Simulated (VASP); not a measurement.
A convergence study with VASP on Sn (diamond): one setting is varied, all else stays as given below, so the limit is that of these other settings. The cell's lengths are 1 % over those of the tabulated start and one atom is moved, so it is off equilibrium.

```xyz
2
Lattice="0.0000 3.2769 3.2769 3.2769 0.0000 3.2769 3.2769 3.2769 0.0000" Properties=species:S:1:pos:R:3 pbc="T T T"
Sn     0.0000     0.0000     0.0000
Sn     1.6991     1.6385     1.6385
```

Method: PBE GGA, VASP's PBE PAW potentials (set 64) (plane waves; VASP). The tightest run used: 1000 eV cut-off, 8×8×8 Γ-centred mesh, Gaussian smearing of 0.050 eV, potentials Sn_d.

```tsv
setting	E (eV/atom)	pressure (GPa)	largest force (eV/Å)	plane waves
ENCUT = 150	0.1013	-186.72	0.357	304
ENCUT = 200	-3.7066	-12.93	0.436	464
ENCUT = 250	-3.8273	1.71	0.424	648
ENCUT = 300	-3.8267	1.56	0.424	869
ENCUT = 350	-3.8252	1.58	0.423	1058
```

Problem. These are the cheaper rows. Estimate the results at ENCUT = 1000, and how far the last row shown lies from them.

Solution. 
| quantity | tightest run | last row shown is off by |
|---|---|---|
| E (eV/atom) | -3.8263 | 0.0011 |
| pressure (GPa) | 1.91 | -0.33 |
| largest force (eV/Å) | 0.423 | 0.000 |

Left out are rungs that failed or repeat a setting and relaxations that didn't move; long series are thinned to 24 rows.

The compound is Sn in the diamond structure, grey tin, stable below 13 °C. The cell was not relaxed at this level, it is distorted from the ideal structure.
